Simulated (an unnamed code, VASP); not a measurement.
# TiClO (TiClO monolayer) in two plane-wave programs, part 3 of 3

Wanted: the spread between two codes on one cell, functional and k mesh. The cell is taken from a series of runs on this material, whose earlier steps may have relaxed, scaled, displaced or heated it; both programs get it as it stands.

VASP 6.6.1 and the unnamed code.

So far: Set-up; the unnamed code: single point, PBEsol, DFT+U, pair 1; VASP: single point, PBEsol, DFT+U, pair 1; Comparison; the unnamed code: single point, PBEsol, DFT+U, pair 2.

**6. VASP: single point, PBEsol, DFT+U, pair 2**

Level of this step: PBEsol, DFT+U (Ti d 2.1 eV), spin-polarised from an antiferromagnetic start; plane waves and PAW (Ti_sv, Cl, O) (VASP).

The same cell, functional, mesh and smearing now go to VASP, with its own data sets.

Contents of INCAR:

```
SYSTEM = TiClO
PREC = Accurate
ENCUT = 520
EDIFF = 1E-06
NELM = 200
ISMEAR = -1
SIGMA = 0.04
LREAL = .FALSE.
ALGO = Normal
GGA = PS
NBANDS = 68
ISPIN = 2
MAGMOM = 0.6 -0.6 0.6 -0.6 0 -0 0 -0 -0.02 0.02 -0.02 0.02
LDAU = .TRUE.
LDAUTYPE = 2
LDAUL = 2 -1 -1
LDAUU = 2.1 0 0
LDAUJ = 0 0 0
LDAUPRINT = 1
LASPH = .TRUE.
LMAXMIX = 4
LORBIT = 11
LWAVE = .FALSE.
LCHARG = .FALSE.
ISIF = 2
GGA_COMPAT = .FALSE.
KPAR = 2
```

Contents of POSCAR:

```
TiClO
1.0
    6.3544000000      0.0000000000      0.0000000000
    0.0000000000      3.7900000000      0.0000000000
    0.0000000000      0.0000000000     20.1392000000
Ti Cl O
4 4 4
Direct
    0.0000000000      0.5000000000      0.5486440000
    0.5000000000      0.5000000000      0.5486440000
    0.2500000000      0.0000000000      0.4513560000
    0.7500000000      0.0000000000      0.4513560000
    0.2500000000      0.5000000000      0.6275920000
    0.7500000000      0.5000000000      0.6275920000
    0.0000000000      0.0000000000      0.3724080000
    0.5000000000      0.0000000000      0.3724080000
    0.2500000000      0.5000000000      0.4740830000
    0.7500000000      0.5000000000      0.4740830000
    0.0000000000      0.0000000000      0.5259170000
    0.5000000000      0.0000000000      0.5259170000
```

Contents of KPOINTS:

```
Automatic mesh
0
Gamma
4 7 1
0 0 0
```

Potentials, in the order of the species: Ti_sv, Cl and O (PBE family, release 64).

Run with:

```bash
$ mpirun -np 2 vasp_std
```

Numbers of over 12 decimals in the logs are rounded to 6 here.

The program printed:

```text
[banner, memory and clock lines left out]
running    2 mpi-ranks, on    1 nodes
[...]
[... a notice as in an earlier step ...]

 LDA part: xc-table for (Slater+PW92), standard interpolation
 POSCAR, INCAR and KPOINTS ok, starting setup
[...]
entering main loop
       N       E                     dE             d eps       ncg     rms          rms(c)
DAV:   1     0.124186211277E+04    0.12419E+04   -0.47619E+04  3704   0.133E+03
DAV:   2     0.878797848897E+02   -0.11540E+04   -0.11165E+04  4132   0.393E+02
DAV:   3    -0.838978160350E+02   -0.17178E+03   -0.17010E+03  4296   0.156E+02
DAV:   4    -0.997242831792E+02   -0.15826E+02   -0.15774E+02  5344   0.440E+01
[...]
DAV:  28    -0.842215000862E+02   -0.20067E-05   -0.70744E-08  2440   0.653E-04    0.229E-04
DAV:  29    -0.842215013902E+02   -0.13041E-05   -0.94735E-08  2372   0.503E-04    0.818E-05
DAV:  30    -0.842215019997E+02   -0.60943E-06   -0.55106E-08  2384   0.418E-04
   1 F= -.84221502E+02 E0= -.84221494E+02  d E =-.167793E-04  mag=    -0.0000
```

Parts of OUTCAR (step 6):

```text
  Total       17.0144469      4.8397756     17.0238374      0.0000000      0.0000000      0.0060283
  in kB       56.2046755     15.9874733     56.2356955      0.0000000      0.0000000      0.0199134
  external PRESSURE =      42.8092814 kB  Pullay stress =       0.0000000 kB

 POSITION                                       TOTAL-FORCE (eV/Angst)
 -----------------------------------------------------------------------------------
      0.00000      1.89500     11.04925        -0.020627      0.000000     -2.057617
      3.17720      1.89500     11.04925        -0.020627      0.000000     -2.057617
      1.58860      0.00000      9.08995         0.020627      0.000000      2.057617
      4.76580      0.00000      9.08995         0.020627      0.000000      2.057617
      1.58860      1.89500     12.63920         0.004820      0.000000      2.473979
      4.76580      1.89500     12.63920         0.004820      0.000000      2.473979
      0.00000      0.00000      7.50000        -0.004820      0.000000     -2.473979
      3.17720      0.00000      7.50000        -0.004820      0.000000     -2.473979
      1.58860      1.89500      9.54765        -0.017822      0.000000      0.082238
      4.76580      1.89500      9.54765        -0.017822      0.000000      0.082238
      0.00000      0.00000     10.59155         0.017822      0.000000     -0.082238
      3.17720      0.00000     10.59155         0.017822      0.000000     -0.082238
 -----------------------------------------------------------------------------------
    total drift:                                0.000000      0.000000      0.000000

  FREE ENERGIE OF THE ION-ELECTRON SYSTEM (eV)
  ---------------------------------------------------
  free  energy   TOTEN  =       -84.2215019997 eV

  energy  without entropy=      -84.2214852204  energy(sigma->0) =      -84.22149361

 magnetization (x)
# of ion       s       p       d       tot
------------------------------------------
    1        0.004   0.006   0.764   0.774
    2       -0.004  -0.006  -0.764  -0.774
    3        0.004   0.006   0.764   0.774
    4       -0.004  -0.006  -0.764  -0.774
    5        0.000   0.001   0.000   0.001
    6       -0.000  -0.001   0.000  -0.001
    7        0.000   0.001   0.000   0.001
    8       -0.000  -0.001   0.000  -0.001
    9       -0.001  -0.019   0.000  -0.020
   10        0.001   0.019   0.000   0.020
   11       -0.001  -0.019   0.000  -0.020
   12        0.001   0.019   0.000   0.020
--------------------------------------------------
tot          0.000   0.000   0.000   0.000

[... 1 part as in an earlier step ...]

[... 2 further parts left out ...]
[key lines of the parts left out:]
E-fermi :  -0.2878
```

**7. Side by side**

Both answers:

```tsv
quantity	unnamed code	VASP	difference
moment on Ti1 (μB)	0.60	0.77	-0.17
moment on Ti2 (μB)	-0.60	-0.77	+0.17
moment on Ti3 (μB)	0.60	0.77	-0.17
moment on Ti4 (μB)	-0.60	-0.77	+0.17
```

Where the cell holds vacuum, a pressure given here is an average over it and none of the material.

**8. The unnamed code: single point, PBEsol, DFT+U, pair 3**

With cell and atoms fixed, the geometry can't cause a difference; cores, projectors, grids and the points listed under the comparison can.

The cell is taken from a series of runs on this material, whose earlier steps may have relaxed, scaled, displaced or heated it; both programs get it as it stands.

Contents of input.yaml:

```yaml
crystal:
  lattice:
    - [6.3544, 0.0, 0.0]
    - [0.0, 3.79, 0.0]
    - [0.0, 0.0, 20.1392]
  atoms:
    - { symbol: Ti, position: [0.0, 0.5, 0.548644], spin: 1.0 }
    - { symbol: Ti, position: [0.5, 0.5, 0.548644], spin: 1.0 }
    - { symbol: Ti, position: [0.25, 0.0, 0.451356], spin: 1.0 }
    - { symbol: Ti, position: [0.75, 0.0, 0.451356], spin: -1.0 }
    - { symbol: Cl, position: [0.25, 0.5, 0.627592] }
    - { symbol: Cl, position: [0.75, 0.5, 0.627592] }
    - { symbol: O, position: [0.25, 0.5, 0.474083] }
    - { symbol: O, position: [0.75, 0.5, 0.474083] }
    - { symbol: O, position: [0.0, 0.0, 0.525917] }
    - { symbol: O, position: [0.5, 0.0, 0.525917] }
    - { symbol: Cl, position: [0.0, 0.0, 0.372408] }
    - { symbol: Cl, position: [0.5, 0.0, 0.372408] }
magnetization:
  spin_polarized: true
kpoints:
  mp_grid: { grid: [4, 7, 1] }
hamiltonian:
  xc: pbesol
  hubbard:
    sites:
      - { species: Ti, l: d, u_eff: 2.1 }
      - { site: 0, l: d, u_eff: 2.1, starting_ns: [{ spin: up, occupation_matrix: ti1_major }, { spin: down, occupation_matrix: ti1_minor }] }
      - { site: 1, l: d, u_eff: 2.1, starting_ns: [{ spin: up, occupation_matrix: ti1_major }, { spin: down, occupation_matrix: ti1_minor }] }
      - { site: 2, l: d, u_eff: 2.1, starting_ns: [{ spin: up, occupation_matrix: ti2_major }, { spin: down, occupation_matrix: ti2_minor }] }
      - { site: 3, l: d, u_eff: 2.1, starting_ns: [{ spin: up, occupation_matrix: ti2_minor }, { spin: down, occupation_matrix: ti2_major }] }
    projectors: ortho-atomic
    occupation_matrices:
      ti1_major:
        matrix:
          - [0.796, 0.0, 0.0, -0.309, 0.0]
          - [0.0, 0.234, 0.0, 0.0, 0.0]
          - [0.0, 0.0, 0.144, 0.0, 0.0]
          - [-0.309, 0.0, 0.0, 0.443, 0.0]
          - [0.0, 0.0, 0.0, 0.0, 0.128]
      ti1_minor:
        matrix:
          - [0.113, 0.0, 0.0, 0.065, 0.0]
          - [0.0, 0.216, 0.0, 0.0, 0.0]
          - [0.0, 0.0, 0.123, 0.0, 0.0]
          - [0.065, 0.0, 0.0, 0.201, 0.0]
          - [0.0, 0.0, 0.0, 0.0, 0.114]
      ti2_major:
        matrix:
          - [0.796, 0.0, 0.0, -0.309, 0.0]
          - [0.0, 0.234, 0.0, 0.0, 0.0]
          - [0.0, 0.0, 0.144, 0.0, 0.0]
          - [-0.309, 0.0, 0.0, 0.443, 0.0]
          - [0.0, 0.0, 0.0, 0.0, 0.128]
      ti2_minor:
        matrix:
          - [0.113, 0.0, 0.0, 0.065, 0.0]
          - [0.0, 0.216, 0.0, 0.0, 0.0]
          - [0.0, 0.0, 0.123, 0.0, 0.0]
          - [0.065, 0.0, 0.0, 0.201, 0.0]
          - [0.0, 0.0, 0.0, 0.0, 0.114]
scf:
  occupations: { method: fermi_dirac, width: 0.04 }
output:
  eigenvalues: true
```

Run with:

```bash
$ dft run input.yaml --threads 4 --pin off --max-ram 8192MiB --backend cpu --events-out ev --progress --plain --runs-dir out
```

The program printed:

```text
[...]
Crystal: 12 atoms, lattice volume = 485.016 Å³
Basis set: ecut = 420 eV, 9543 PW (Γ)
Bands: 64, of which v1, the nominal top of the filled ones, is band 50 counted from 1 (49 counted from 0)
Symmetry: 4 space group operations
[...]
k-points: 12 of 28
[...]
Starting moments: Σ|m| = 4 μB on 4 of 12 sites
[...]
k-point 1 ↑: bands = [... 46 lower, -3.1242, -2.7212, -0.7849, -0.2071, 0.6506, 1.4934, 1.5198, 1.6929, ... 10 higher]
  k-point 2 ↑: bands = [... 46 lower, -3.0288, -3.0207, -0.7986, -0.2345, 0.6669, 1.5490, 1.6619, 2.0908, ... 10 higher]
  k-point 11 ↓: bands = [... 46 lower, -3.3680, -3.3639, 0.0840, 2.0466, 2.3266, 2.4469, 2.5070, 2.6151, ... 10 higher]
Occupation matrices written to <dir>
[key lines of the parts left out:]
SCF converged after 14 iterations
Magnetization: 2.0000 μB (51.0000 up, 49.0000 down)
Free energy (F): -16392.970211 eV
Fermi energy:    0.974933 eV
```

Run time: 32 s. Hardware: 4 threads of Arm Neoverse V1, shared host; peak memory 1.4 GiB.

**9. VASP: single point, PBEsol, DFT+U, pair 3**

The same cell, functional, mesh and smearing now go to VASP, with its own data sets.

INCAR, as its differences from that of step 6:

```diff
@@ -10,5 +10,5 @@
 GGA = PS
-NBANDS = 68
+NBANDS = 69
 ISPIN = 2
-MAGMOM = 0.6 -0.6 0.6 -0.6 0 -0 0 -0 -0.02 0.02 -0.02 0.02
+MAGMOM = 0.66 0.66 0.6 -0.59 0.01 0.01 -0 -0 -0.01 0.03 -0.02 -0.02
 LDAU = .TRUE.
```

POSCAR is that of step 6.

KPOINTS is that of step 6.

Run with:

```bash
$ mpirun -np 2 vasp_std
```

The program printed:

```text
[... set-up lines as in an earlier step ...]
 entering main loop
       N       E                     dE             d eps       ncg     rms          rms(c)
DAV:   1     0.124137655579E+04    0.12414E+04   -0.47304E+04  3712   0.131E+03
DAV:   2     0.886724259914E+02   -0.11527E+04   -0.11133E+04  4130   0.389E+02
DAV:   3    -0.838765921322E+02   -0.17255E+03   -0.17077E+03  4374   0.154E+02
DAV:   4    -0.997145094185E+02   -0.15838E+02   -0.15785E+02  5432   0.434E+01
[...]
DAV:  33    -0.838871555812E+02   -0.21142E-05   -0.71963E-08  2430   0.676E-04    0.146E-04
DAV:  34    -0.838871577312E+02   -0.21500E-05   -0.11112E-07  2570   0.552E-04    0.107E-04
DAV:  35    -0.838871587175E+02   -0.98623E-06   -0.45119E-08  2500   0.409E-04
   1 F= -.83887159E+02 E0= -.83876696E+02  d E =-.209257E-01  mag=     2.0000
```

Parts of OUTCAR (step 9):

```text
  Total       16.3008758      5.2646182     16.2953151      0.0000000      0.0000000      0.0000000
  in kB       53.8475003     17.3908772     53.8291312      0.0000000      0.0000000      0.0000000
  external PRESSURE =      41.6891695 kB  Pullay stress =       0.0000000 kB

 POSITION                                       TOTAL-FORCE (eV/Angst)
 -----------------------------------------------------------------------------------
      0.00000      1.89500     11.04925         0.010547      0.000000     -2.367005
      3.17720      1.89500     11.04925        -0.010547      0.000000     -2.367005
      1.58860      0.00000      9.08995         0.000000      0.000000      2.256912
      4.76580      0.00000      9.08995         0.000000      0.000000      2.208491
      1.58860      1.89500     12.63920         0.000000      0.000000      2.505336
      4.76580      1.89500     12.63920         0.000000      0.000000      2.510718
      0.00000      0.00000      7.50000        -0.020635      0.000000     -2.485351
      3.17720      0.00000      7.50000         0.020635      0.000000     -2.485351
      1.58860      1.89500      9.54765         0.000000      0.000000      0.166720
      4.76580      1.89500      9.54765         0.000000      0.000000      0.122120
      0.00000      0.00000     10.59155        -0.014637      0.000000     -0.032792
      3.17720      0.00000     10.59155         0.014637      0.000000     -0.032792
 -----------------------------------------------------------------------------------
    total drift:                                0.000000      0.000000      0.000080

  FREE ENERGIE OF THE ION-ELECTRON SYSTEM (eV)
  ---------------------------------------------------
  free  energy   TOTEN  =       -83.8871587175 eV

  energy  without entropy=      -83.8662329720  energy(sigma->0) =      -83.87669584

 magnetization (x)
# of ion       s       p       d       tot
------------------------------------------
    1        0.007   0.007   0.810   0.824
    2        0.007   0.007   0.810   0.824
    3        0.005   0.007   0.792   0.804
    4       -0.004  -0.006  -0.737  -0.747
    5       -0.001   0.003   0.000   0.003
    6       -0.001   0.001   0.000   0.001
    7       -0.000  -0.001   0.000  -0.001
    8       -0.000  -0.001   0.000  -0.001
    9       -0.001  -0.002   0.000  -0.003
   10        0.001   0.032   0.000   0.033
   11       -0.002  -0.030   0.000  -0.032
   12       -0.002  -0.030   0.000  -0.032
--------------------------------------------------
tot          0.011  -0.012   1.675   1.674

[... 1 part as in an earlier step ...]

[... 2 further parts left out ...]
[key lines of the parts left out:]
E-fermi :  -0.0397
```

**10. Side by side**

The two programs side by side:

```tsv
quantity	unnamed code	VASP	difference
total moment (μB)	2.00	2.00	0.00
moment on Ti1 (μB)	0.66	0.82	-0.16
moment on Ti2 (μB)	0.66	0.82	-0.16
moment on Ti3 (μB)	0.60	0.80	-0.20
moment on Ti4 (μB)	-0.59	-0.75	+0.15
```

Where the cell holds vacuum, a pressure given here is an average over it and none of the material.

**11. Summary of results**

| Quantity | Value |
| --- | --- |
| difference in total moment (single point, PBEsol, DFT+U, pair 1) | 0 μB |
| difference in moment on Ti1 (single point, PBEsol, DFT+U, pair 2) | -0.17 μB |
| difference in total moment (single point, PBEsol, DFT+U, pair 3) | -1.0e-5 μB |

The difference in total moment is 0 μB (single point, PBEsol, DFT+U, pair 1). Pairs 1 and 2 hold one cell, so they aren't independent. How closely two codes agree says nothing of how well the functional describes the real material.

[Lines on the potential files, build, host, timing and source positions are cut from VASP's logs without a mark.]

[Logs are printed without paths, hosts, clocks, repeated set-up lines and the standing remarks that a program may print on its own settings, such as how far it seeks lower states.]

[Hosts, paths, dates, database ids (printed as entryN), source tags and the programs' standing remarks are cut or masked in the printed files.]

[VASP runs that did not converge can be left out without a line of their own.]
